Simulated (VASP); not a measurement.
A convergence study with VASP on GaN (zinc blende): one setting is varied, all else stays as given below, so the limit is that of these other settings. Each run relaxes cell and ions; the cell shown is the tightest run's result.

```yaml
crystal:
  lattice:
    - [0.00000, 2.27401, 2.27401]
    - [2.27401, 0.00000, 2.27401]
    - [2.27401, 2.27401, 0.00000]
  atoms:
    - { symbol: Ga, position: [0.00000, 0.00000, 0.00000] }
    - { symbol: N, position: [0.25000, 0.25000, 0.25000] }
```

All values below come from PBE GGA, VASP's PBE PAW potentials (set 64) (plane waves; VASP). The tightest run used: 700 eV cut-off, 14×14×14 Γ-centred mesh, Gaussian smearing of 0.050 eV, potentials Ga_d N.

The reference is 14×14×14 mesh, which took about 4 core-minutes. The timings are rough (shared machines, no repeats); factors under 2 mean little.

Problem. Of the settings 2×2×2 mesh; 3×3×3 mesh; 4×4×4 mesh; 5×5×5 mesh; 6×6×6 mesh; 7×7×7 mesh; 8×8×8 mesh; 9×9×9 mesh; 10×10×10 mesh; 11×11×11 mesh; 12×12×12 mesh; 13×13×13 mesh; 14×14×14 mesh, which is the lowest that keeps the difference from the reference in relaxed volume (Å³/atom) within 0.05 from there on, and what does it cost?

Solution. 3×3×3 mesh; its cost over the reference is about 1/10.
```csv
setting,absolute difference in relaxed volume (Å³/atom),cost over the reference
2×2×2 mesh,0.220,about 1/10
3×3×3 mesh,0.016,about 1/10
4×4×4 mesh,0.007,about 1/9
5×5×5 mesh,0.006,about 1/8
6×6×6 mesh,0.003,about 1/5
7×7×7 mesh,0.002,about 1/5
8×8×8 mesh,0.001,about 1/4
9×9×9 mesh,0.001,about 1/3
10×10×10 mesh,0.000,about 1/3
11×11×11 mesh,0.000,about 1/2
12×12×12 mesh,0.000,within a factor of 2
13×13×13 mesh,0.000,within a factor of 2
14×14×14 mesh,0.000,reference
```

Left out are rungs that failed or repeat a setting and relaxations that didn't move; long series are thinned to 24 rows.

The compound is GaN in the zinc blende structure, a metastable form; wurtzite is the usual one.
